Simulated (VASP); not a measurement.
Computed with PBEsol GGA, VASP's PBE PAW potentials (set 64) (plane waves; VASP).

Gaps are without spin-orbit coupling.

```json
{
 "volume_per_atom": "14.71 Å³/atom",
 "band gap (over mesh and band path)": "3.11 eV",
 "smallest direct gap (over mesh and band path)": "3.33 eV"
}
```

Q: Which relaxed crystal gives these values?
A) BaZrO3, Pm-3m (221)
B) Mg2SeS, P-4m2 (115)
C) SrHfO3, Pm-3m (221)
D) GaAs, F-43m (216)

A: A, BaZrO3, Pm-3m (221)
